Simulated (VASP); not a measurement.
Computed with LDA (Ceperley-Alder, Perdew-Zunger), VASP's LDA PAW potentials (set 64) (plane waves; VASP).

Input for VASP

**INCAR**
```
SYSTEM = ZrSe2
PREC = Accurate
ENCUT = 520
EDIFF = 1E-7
NELM = 100
ALGO = Normal
LREAL = .FALSE.
LASPH = .TRUE.
ISMEAR = 0
SIGMA = 0.05
LMAXMIX = 4
LWAVE = .FALSE.
LCHARG = .FALSE.
LORBIT = 11
ICHARG = 11
```

File KPOINTS:
```
k-points along high-symmetry lines
10
Line-mode
Reciprocal
  0.000000   0.000000   0.000000 ! GAMMA
  0.500000  -0.000000   0.000000 ! M

  0.500000  -0.000000   0.000000 ! M
  0.333333   0.333333   0.000000 ! K

  0.333333   0.333333   0.000000 ! K
  0.000000   0.000000   0.000000 ! GAMMA

  0.000000   0.000000   0.000000 ! GAMMA
  0.000000   0.000000   0.500000 ! A

  0.000000   0.000000   0.500000 ! A
  0.500000  -0.000000   0.500000 ! L

  0.500000  -0.000000   0.500000 ! L
  0.333333   0.333333   0.500000 ! H

  0.333333   0.333333   0.500000 ! H
  0.000000   0.000000   0.500000 ! A

  0.500000  -0.000000   0.500000 ! L
  0.500000  -0.000000   0.000000 ! M

  0.333333   0.333333   0.500000 ! H
  0.333333   0.333333   0.000000 ! K
```

### POSCAR
```
ZrSe2
5.9514030
  0.3106476948  -0.5380576266   0.0000000000
  0.3106476948   0.5380576266   0.0000000000
  0.0000000000   0.0000000000   1.0000000687
Zr Se
1 2
Cart
  0.3106476948   0.5380576266   0.0000000000
  0.3106476948   0.1793529009   0.2663425334
  0.3106476948  -0.1793529009   0.7336575353
```

POTCAR, in this order: Zr_sv Se (LDA.64 set). Program: vasp_std. Read from the step before: CHGCAR.

The run wrote:

**OUTCAR**
```
 ion  position               nearest neighbor table
   1  0.000  0.000  0.000-   2 2.66   3 2.66   3 2.66   2 2.66   3 2.66   2 2.66
   2  0.333  0.667  0.266-   1 2.66   1 2.66   1 2.66
   3  0.667  0.333  0.734-   1 2.66   1 2.66   1 2.66
  LATTYP: Found a hexagonal cell.
 ALAT       =     3.6975794310
 C/A-ratio  =     1.6095403817
 Subroutine PRICEL returns:
 Original cell was already a primitive cell.
 Subroutine GETGRP returns: Found 12 space group operations
The static configuration has the point symmetry D_3d.
The dynamic configuration has the point symmetry D_3d.
 Subroutine INISYM returns: Found 12 space group operations
   k-points           NKPTS =     90   k-points in BZ     NKDIM =     90   number of bands    NBANDS=     16
   number of dos      NEDOS =    301   number of ions     NIONS =      3
   total plane-waves  NPLWV =  37632
   dimension x,y,z NGX =    28 NGY =   28 NGZ =   48
   dimension x,y,z NGXF=    56 NGYF=   56 NGZF=   96
   ions per type =               1   2
   PREC   = accura    normal or accurate (medium, high low for compatibility)
   ISTART =      0    job   : 0-new  1-cont  2-samecut
   ICHARG =     11    charge: 1-file 2-atom 10-const
   ISPIN  =      1    spin polarized calculation?
   LNONCOLLINEAR =      F non collinear calculations
   LSORBIT =      F    spin-orbit coupling
   INIWAV =      1    electr: 0-lowe 1-rand  2-diag
   ENCUT  =  520.0 eV  38.22 Ry    6.18 a.u.   6.88  6.88 11.07*2*pi/ulx,y,z
   NELM   =    100;   NELMIN=  2; NELMDL= -5     # of ELM steps
   EDIFF  = 0.1E-06   stopping-criterion for ELM
   LREAL  =      F    real-space projection
   NLSPLINE    = F    spline interpolate recip. space projectors
   LMAXMIX     =    4 max onsite mixed and CHGCAR
   VOSKOWN=      0    Vosko Wilk Nusair interpolation
   EDIFFG = 0.1E-05   stopping-criterion for IOM
   NSW    =      0    number of steps for IOM
   NBLOCK =      1;   KBLOCK =      1    inner block; outer block
   IBRION =     -1    ionic relax: 0-MD 1-quasi-New 2-CG
   NFREE  =      0    steps in history (QN), initial steepest desc. (CG)
   ISIF   =      2    stress and relaxation
   ISYM   =      2    0-nonsym 1-usesym 2-fastsym
...
```

File OSZICAR:
```
       N       E                     dE             d eps       ncg     rms          rms(c)
DAV:   1     0.169744962522E+03    0.16974E+03   -0.12120E+04  2880   0.138E+03
DAV:   2    -0.117356877278E+02   -0.18148E+03   -0.17943E+03  3936   0.312E+02
DAV:   3    -0.205942473938E+02   -0.88586E+01   -0.88084E+01  4840   0.624E+01
DAV:   4    -0.208183633913E+02   -0.22412E+00   -0.22356E+00  3752   0.859E+00
DAV:   5    -0.208241743157E+02   -0.58109E-02   -0.58083E-02  4488   0.105E+00
DAV:   6    -0.208242428900E+02   -0.68574E-04   -0.68573E-04  3696   0.117E-01
DAV:   7    -0.208242438922E+02   -0.10022E-05   -0.10024E-05  4520   0.125E-02
DAV:   8    -0.208242439030E+02   -0.10865E-07   -0.10940E-07  3304   0.148E-03
   1 F= -.20824244E+02 E0= -.20822927E+02  d E =-.263320E-02
```

File OUTCAR:
```
 val. band max:        5.3070157141   @ k =   0.5000   0.0000   0.3889

 cond. band min:       5.3618187165   @ k =   0.0370   0.0370   0.0000



 k-point     1 :       0.0000    0.0000    0.0000
  band No.  band energies     occupation
      1     -43.8521      2.00000
      2     -22.0935      2.00000
      3     -21.9546      2.00000
      4     -21.9546      2.00000
      5      -8.4203      2.00000
      6      -6.8845      2.00000
      7      -0.0409      2.00000
      8       2.4915      2.00000
      9       2.4915      2.00000
     10       5.2634      1.81076
     11       5.2634      1.81069
     12       5.3955      0.01533
     13       6.2188      0.00000
     14       6.2188      0.00000
     15       6.4857      0.00000
     16       9.3662      0.00000

 k-point     2 :       0.0556    0.0000    0.0000
  band No.  band energies     occupation
      1     -43.8516      2.00000
      2     -22.0916      2.00000
      3     -21.9623      2.00000
      4     -21.9562      2.00000
      5      -8.3883      2.00000
      6      -6.8880      2.00000
      7       0.0070      2.00000
      8       2.4386      2.00000
      9       2.5093      2.00000
     10       4.9124      2.00000
     11       5.0973      2.00000
     12       5.3707      0.08486
     13       6.2762      0.00000
     14       6.3818      0.00000
     15       6.5564      0.00000
     16       9.2090      0.00000

 k-point     3 :       0.1111    0.0000    0.0000
  band No.  band energies     occupation
      1     -43.8500      2.00000
      2     -22.0863      2.00000
      3     -21.9844      2.00000
      4     -21.9609      2.00000
      5      -8.2944      2.00000
      6      -6.8982      2.00000
      7       0.1480      2.00000
      8       2.3040      2.00000
      9       2.5582      2.00000
     10       4.1991      2.00000
     11       4.7759      2.00000
     12       5.2571      1.86380
     13       6.2238      0.00000
     14       6.6886      0.00000
...
```

The density is held fixed in this step, so its total energy and stress have no physical meaning.

The compound is ZrSe2 in the 1T layered structure. It was relaxed first, which changed the volume by -7 %.
